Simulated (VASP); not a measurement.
Output of a VASP run:

OUTCAR:
```
 ion  position               nearest neighbor table
   1  0.947  0.000  0.668-   8 2.47   8 2.47   7 2.48   2 3.57   2 3.57   3 3.80
   2  0.509  0.500  0.620-   8 2.51   7 2.54   7 2.54  10 2.65   1 3.57   1 3.57
   3  0.009  0.000  0.531-   9 2.51  10 2.55  10 2.55   7 2.63   1 3.80
   4  0.509  0.500  0.469-  10 2.51   9 2.55   9 2.55  12 2.63   6 3.80
   5  0.009  0.000  0.380-  11 2.51  12 2.54  12 2.54   9 2.65   6 3.57   6 3.57
   6  0.447  0.500  0.332-  11 2.47  11 2.47  12 2.48   5 3.57   5 3.57   4 3.80
   7  0.266  0.000  0.609-   1 2.48   2 2.54   2 2.54   3 2.63
   8  0.755  0.500  0.694-   1 2.47   1 2.47   2 2.51
   9  0.265  0.000  0.459-   3 2.51   4 2.55   4 2.55   5 2.65
  10  0.765  0.500  0.541-   4 2.51   3 2.55   3 2.55   2 2.65
  11  0.255  0.000  0.306-   6 2.47   6 2.47   5 2.51
  12  0.766  0.500  0.391-   6 2.48   5 2.54   5 2.54   4 2.63
  LATTYP: Found a simple orthorhombic cell.
 ALAT       =     4.1639734801
 B/A-ratio  =     1.4142134495
 C/A-ratio  =     6.6261880903
 Subroutine PRICEL returns:
 Original cell was already a primitive cell.
 Subroutine GETGRP returns: Found  4 space group operations
The static configuration has the point symmetry C_1h.
 The point group associated with its full space group is C_2v.
The dynamic configuration has the point symmetry C_1h.
 Subroutine INISYM returns: Found  4 space group operations
 Subroutine IBZKPT returns following result:
 Found      9 irreducible k-points:

 Following reciprocal coordinates:
            Coordinates               Weight
  0.000000  0.000000  0.000000      1.000000
  0.250000  0.000000  0.000000      2.000000
  0.500000  0.000000  0.000000      1.000000
  0.000000  0.200000  0.000000      2.000000
  0.250000  0.200000  0.000000      4.000000
  0.500000  0.200000  0.000000      2.000000
  0.000000  0.400000  0.000000      2.000000
  0.250000  0.400000  0.000000      4.000000
  0.500000  0.400000  0.000000      2.000000
   k-points           NKPTS =      9   k-points in BZ     NKDIM =      9   number of bands    NBANDS=     64
   number of dos      NEDOS =    301   number of ions     NIONS =     12
   total plane-waves  NPLWV =  84000
   dimension x,y,z NGX =    30 NGY =   20 NGZ =  140
   dimension x,y,z NGXF=    60 NGYF=   40 NGZF=  280
   ions per type =               6   6
   PREC   = normal    normal or accurate (medium, high low for compatibility)
   ISTART =      0    job   : 0-new  1-cont  2-samecut
   ICHARG =      2    charge: 1-file 2-atom 10-const
   ISPIN  =      1    spin polarized calculation?
   LNONCOLLINEAR =      F non collinear calculations
   LSORBIT =      F    spin-orbit coupling
   INIWAV =      1    electr: 0-lowe 1-rand  2-diag
   ENCUT  =  400.0 eV  29.40 Ry    5.42 a.u.   9.60  6.79 44.99*2*pi/ulx,y,z
   NELM   =    100;   NELMIN=  4; NELMDL= -5     # of ELM steps
   EDIFF  = 0.1E-04   stopping-criterion for ELM
   LREAL  =      F    real-space projection
   NLSPLINE    = F    spline interpolate recip. space projectors
   LMAXMIX     =    6 max onsite mixed and CHGCAR
   VOSKOWN=      0    Vosko Wilk Nusair interpolation
   EDIFFG = -.3E-01   stopping-criterion for IOM
   NSW    =    120    number of steps for IOM
   NBLOCK =      1;   KBLOCK =    120    inner block; outer block
   IBRION =      2    ionic relax: 0-MD 1-quasi-New 2-CG
   NFREE  =      1    steps in history (QN), initial steepest desc. (CG)
   ISIF   =      2    stress and relaxation
   ISYM   =      2    0-nonsym 1-usesym 2-fastsym
   TEIN   =    0.0    initial temperature
   TEBEG  =    0.0;   TEEND  =   0.0 temperature during run
   SMASS  =  -3.00    Nose mass-parameter (am)
   PSTRESS=    0.0 pullay stress
   NELECT =     108.0000    total number of electrons
   EFERMI =   0.00;   METHOD = LEGACY
   ISMEAR =     0;   SIGMA  =   0.05  broadening in eV -4-tet -1-fermi 0-gaus
   IALGO  =     38    algorithm
   LDIAG  =      T    sub-space diagonalisation (order eigenvalues)
   IMIX   =      4    mixing-type and parameters
     AMIX     =   0.40;   BMIX     =  1.00
     AMIX_MAG =   1.60;   BMIX_MAG =  1.00
     AMIN     =   0.10
   GGA     = PS    functional components
   VOSKOWN =     0    Vosko Wilk Nusair interpolation
...
```

File OSZICAR:
```
...
DAV:   1     0.771103598136E+03    0.77110E+03   -0.38785E+04  1152   0.112E+03
DAV:   2     0.426523793504E+02   -0.72845E+03   -0.70572E+03  1408   0.292E+02
DAV:   3    -0.311954186904E+02   -0.73848E+02   -0.72998E+02  1336   0.870E+01
DAV:   4    -0.336579617703E+02   -0.24625E+01   -0.24452E+01  1304   0.163E+01
DAV:   5    -0.337329321463E+02   -0.74970E-01   -0.74931E-01  1360   0.285E+00    0.249E+01
DAV:   6    -0.309220635757E+02    0.28109E+01   -0.66993E+00  1464   0.192E+01    0.192E+01
DAV:   7    -0.310861975236E+02   -0.16413E+00   -0.45409E+00  1248   0.777E+00    0.388E+00
DAV:   8    -0.309238631943E+02    0.16233E+00   -0.88401E-01  1408   0.571E+00    0.218E+00
DAV:   9    -0.309281258608E+02   -0.42627E-02   -0.10540E-01  1288   0.147E+00    0.617E-01
DAV:  10    -0.309285501550E+02   -0.42429E-03   -0.61708E-03  1344   0.304E-01    0.259E-01
DAV:  11    -0.309289146749E+02   -0.36452E-03   -0.80424E-04  1272   0.107E-01    0.143E-01
DAV:  12    -0.309291444647E+02   -0.22979E-03   -0.16711E-04  1320   0.774E-02    0.408E-02
DAV:  13    -0.309292698410E+02   -0.12538E-03   -0.22137E-05   944   0.157E-02    0.219E-02
DAV:  14    -0.309294011861E+02   -0.13135E-03   -0.22431E-05   952   0.130E-02    0.658E-03
DAV:  15    -0.309294510904E+02   -0.49904E-04   -0.40864E-06   872   0.604E-03    0.434E-03
DAV:  16    -0.309295029097E+02   -0.51819E-04   -0.51659E-06   856   0.536E-03    0.192E-03
DAV:  17    -0.309295340989E+02   -0.31189E-04   -0.23246E-06   824   0.301E-03    0.146E-03
DAV:  18    -0.309295693088E+02   -0.35210E-04   -0.47895E-06   848   0.353E-03    0.125E-03
DAV:  19    -0.309295805953E+02   -0.11287E-04   -0.12420E-06   808   0.207E-03    0.622E-04
DAV:  20    -0.309295847792E+02   -0.41840E-05   -0.63204E-07   808   0.128E-03
   1 F= -.30929585E+02 E0= -.30929585E+02  d E =-.309296E+02
       N       E                     dE             d eps       ncg     rms          rms(c)
DAV:   1    -0.309302604788E+02   -0.67988E-03   -0.21276E-01  1152   0.167E+00    0.165E-01
DAV:   2    -0.309305544163E+02   -0.29394E-03   -0.36729E-03  1328   0.218E-01    0.574E-02
DAV:   3    -0.309305460807E+02    0.83356E-05   -0.96212E-05  1288   0.430E-02    0.418E-02
DAV:   4    -0.309305410840E+02    0.49967E-05   -0.23562E-05  1000   0.204E-02
   2 F= -.30930541E+02 E0= -.30930541E+02  d E =-.956305E-03
       N       E                     dE             d eps       ncg     rms          rms(c)
DAV:   1    -0.309304218032E+02    0.12428E-03   -0.50599E-01  1152   0.258E+00    0.258E-01
DAV:   2    -0.309311128629E+02   -0.69106E-03   -0.87400E-03  1328   0.335E-01    0.880E-02
DAV:   3    -0.309310943050E+02    0.18558E-04   -0.23274E-04  1368   0.668E-02    0.631E-02
DAV:   4    -0.309310830692E+02    0.11236E-04   -0.55049E-05  1120   0.302E-02    0.244E-02
DAV:   5    -0.309310835391E+02   -0.46991E-06   -0.11553E-05   824   0.178E-02
   3 F= -.30931084E+02 E0= -.30931084E+02  d E =-.149876E-02
       N       E                     dE             d eps       ncg     rms          rms(c)
DAV:   1    -0.309313560591E+02   -0.27299E-03   -0.19787E-01  1152   0.160E+00    0.102E-01
DAV:   2    -0.309315537878E+02   -0.19773E-03   -0.22475E-03  1312   0.171E-01    0.432E-02
DAV:   3    -0.309315462431E+02    0.75447E-05   -0.37658E-05  1112   0.264E-02    0.313E-02
DAV:   4    -0.309315430915E+02    0.31516E-05   -0.23744E-05   904   0.164E-02
   4 F= -.30931543E+02 E0= -.30931543E+02  d E =-.459552E-03
```

**OUTCAR**
```
------------------------ aborting loop because EDIFF is reached ----------------------------------------
  FORCE on cell =-STRESS in cart. coord.  units (eV):
  Direction    XX          YY          ZZ          XY          YZ          ZX
  --------------------------------------------------------------------------------------
  Total       -0.1921846     -1.0113787      0.1086806      0.0000000      0.0000000      0.0000000
  in kB       -0.4551208     -2.3950897      0.2573713      0.0000000      0.0000000      0.0000000
  external PRESSURE =      -0.8642797 kB  Pullay stress =       0.0000000 kB
  volume of cell :      676.55
      direct lattice vectors                 reciprocal lattice vectors
     5.888747299  0.000000000  0.000000000     0.169815404  0.000000000  0.000000000
     0.000000000  4.163973480  0.000000000     0.000000000  0.240155228  0.000000000
     0.000000000  0.000000000 27.591271482     0.000000000  0.000000000  0.036243346
 POSITION                                       TOTAL-FORCE (eV/Angst)
 -----------------------------------------------------------------------------------
      5.57492      0.00000     18.44343         0.016258      0.000000     -0.021076
      2.99563      2.08199     17.12228         0.000831      0.000000      0.026555
      0.05511      0.00000     14.66138        -0.023614      0.000000      0.001631
      2.99949      2.08199     12.92989        -0.023614      0.000000     -0.001631
      0.05125      0.00000     10.46899         0.000831      0.000000     -0.026555
      2.63055      2.08199      9.14784         0.016258      0.000000      0.021076
      1.56451      0.00000     16.80853        -0.002302      0.000000      0.003035
      4.45328      2.08199     19.16344         0.010717      0.000000      0.016920
      1.55060      0.00000     12.65551        -0.001890      0.000000     -0.025151
      4.49498      2.08199     14.93576        -0.001890      0.000000      0.025151
      1.50890      0.00000      8.42783         0.010717      0.000000     -0.016920
      4.50889      2.08199     10.78274        -0.002302      0.000000     -0.003035
 -----------------------------------------------------------------------------------
    total drift:                                0.003288      0.000000     -0.000004
  FREE ENERGIE OF THE ION-ELECTRON SYSTEM (eV)
  ---------------------------------------------------
  free  energy   TOTEN  =       -30.9315430915 eV

  energy  without entropy=      -30.9315430913  energy(sigma->0) =      -30.93154309

 reached required accuracy - stopping structural energy minimisation
```
(Selected blocks of OUTCAR.)

**POSCAR**
```
HgS(110) slab
1
    5.8887472990    -0.0000000000    -0.0000000000
   -0.0000000000     4.1639734801     0.0000000000
    0.0000000000     0.0000000000    27.5912714823
Hg S
6 6
Direct
  0.9470680914   0.0000000000   0.6684890818
  0.5085649600   0.5000000000   0.6202567130
  0.0087631152   0.0000000000   0.5314410902
  0.5087631152   0.5000000000   0.4685589098
  0.0085649600   0.0000000000   0.3797432870
  0.4470680914   0.5000000000   0.3315109182
  0.2656825306   0.0000000000   0.6094708050
  0.7553082374   0.5000000000   0.6943757943
  0.2646130653   0.0000000000   0.4585646968
  0.7646130653   0.5000000000   0.5414353032
  0.2553082374   0.0000000000   0.3056242057
  0.7656825306   0.5000000000   0.3905291950
```

### Question
Write an INCAR and KPOINTS that could have produced this output.

### Answer
This is not unique; one that fits is the input of the run itself, PBEsol GGA, plane waves, VASP's PBE PAW potentials (set 64).

### KPOINTS
```
Automatic mesh
0
Gamma
4 5 1
0 0 0
```

**INCAR**
```
SYSTEM  =  HgS(110) slab
PREC  =  Normal; ENCUT  =  400; LREAL  =  F
LASPH  =  T
EDIFF  =  1E-5; NELM  =  100; NELMIN  =  4
ALGO  =  Normal; LMAXMIX  =  6
ISMEAR  =  0; SIGMA  =  0.05
GGA  =  PS
IBRION  =  2; NSW  =  120; ISIF  =  2
EDIFFG  =  -0.03
LWAVE  =  T; LCHARG  =  F
DIPOL  =  0.5 0.5 0.5
LDIPOL  =  T; IDIPOL  =  3
```

POTCAR, in this order: Hg S (PBE.64 set). Program: vasp_std.

The cell is a thin slab with vacuum, built from HgS (zinc blende, metacinnabar; cinnabar is the stable form): (110) face.
